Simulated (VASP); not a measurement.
Crystal: Si2WC3.

```
CELL_PARAMETERS angstrom
2.40898 1.39083 4.25574
-2.40898 1.39083 4.25574
0.00000 -2.78165 4.25574
ATOMIC_POSITIONS crystal
Si 0.61741 0.61741 0.61741
Si 0.38259 0.38259 0.38259
W 0.00000 0.00000 0.00000
C 0.50000 0.00000 0.00000
C 0.00000 0.50000 0.00000
C 0.00000 0.00000 0.50000
```

The cell was built by a generator and needn't be a form met in nature.

```yaml
Program: VASP 6.6.1
Task: relaxation of cell and atoms
Functional: PBE
Potentials_or_basis: VASP PAW PBE potentials, release 64 (Si, W_sv, C)
Cutoff: 520 eV
k_mesh: 4 × 4 × 4
Occupations: gaussian, width 0.15 eV
Spin: no spin polarisation
```

At the start: pressure -31.9 GPa; volume 14.26 Å³/atom.

**Question.** Where does the relaxation end?

**Answer.** Over 12 steps the energy falls by 572.5 meV/atom and the volume is 10.28 Å³/atom (-27.9 %); space group R-3m (No. 166, to 0.05 Å).

The path:
```tsv
step	energy change (eV)	largest force (eV/Å)	pressure (GPa)	volume (Å³)
1	0.0000	0.0903	-31.86	85.55
2	-2.5105	1.2384	34.82	54.99
3	-3.2062	0.9306	0.24	62.37
4	-3.2056	0.9489	1.52	61.95
5	-3.2954	0.6212	2.46	61.74
6	-3.2978	0.5384	2.83	61.70
7	-3.3430	0.3119	-2.22	63.24
8	-3.3436	0.2634	-3.45	63.56
9	-3.3825	0.0348	-2.44	63.10
10	-3.4044	0.2900	-1.08	62.58
11	-3.4070	0.4358	-0.74	62.38
12	-3.4349	0.0788	-0.04	61.67
```

Final structure:
```yaml
crystal:
  lattice:
    - [2.15231, 1.24264, 3.84310]
    - [-2.15231, 1.24264, 3.84310]
    - [0.00000, -2.48527, 3.84310]
  atoms:
    - { symbol: Si, position: [0.59970, 0.59970, 0.59970] }
    - { symbol: Si, position: [0.40030, 0.40030, 0.40030] }
    - { symbol: W, position: [0.00000, 0.00000, 0.00000] }
    - { symbol: C, position: [0.50000, 0.00000, 0.00000] }
    - { symbol: C, position: [0.00000, 0.50000, 0.00000] }
    - { symbol: C, position: [0.00000, 0.00000, 0.50000] }
```

Caveat: the k mesh is coarse (spacing up to 0.40 Å⁻¹), so the values aren't converged; the volume moved by over 15 % at a fixed basis, so the end points are rough; the relaxation stopped at a loose force limit of 0.08 eV/Å, so its end isn't a converged minimum.

The PBE cell relaxation behind this (6 atoms in its input) took 79 s of wall time on one MPI rank of Intel Xeon Platinum 8488C (Sapphire Rapids). The command was `mpirun -np 1 vasp_std > vasp.out`. The host was shared with other jobs.
